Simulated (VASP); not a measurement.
Consider the following.

```xyz
3
Lattice="0.0000 3.1382 3.1382 3.1382 0.0000 3.1382 3.1382 3.1382 0.0000" Properties=species:S:1:pos:R:3 pbc="T T T"
Mg     1.5691     1.5691     1.5691
Mg     4.7073     4.7073     4.7073
Si     6.2765     6.2765     6.2765
```

Method: revTPSS meta-GGA, VASP's PBE PAW potentials (set 64) (plane waves; VASP). Run with 520 eV cut-off, 6×6×6 Γ-centred mesh, Gaussian smearing of 0.050 eV, potentials Mg Si.

Question: Predict the energy per atom (σ→0), pressure, band gap (on the k-mesh) with the smallest direct gap where there is one.

Answer: 
```json
{
  "band gap (on the k-mesh)": "0.04 eV",
  "smallest direct gap (on the k-mesh)": "2.03 eV",
  "energy per atom (σ→0)": "-4435 meV/atom",
  "pressure": "17.7 kbar"
}
```

Total energies compare only between runs with the same potentials, cut-off and functional.

The compound is Mg2Si in the antifluorite structure. This cell is one point of a volume scan, at 0.97 of the reference volume.
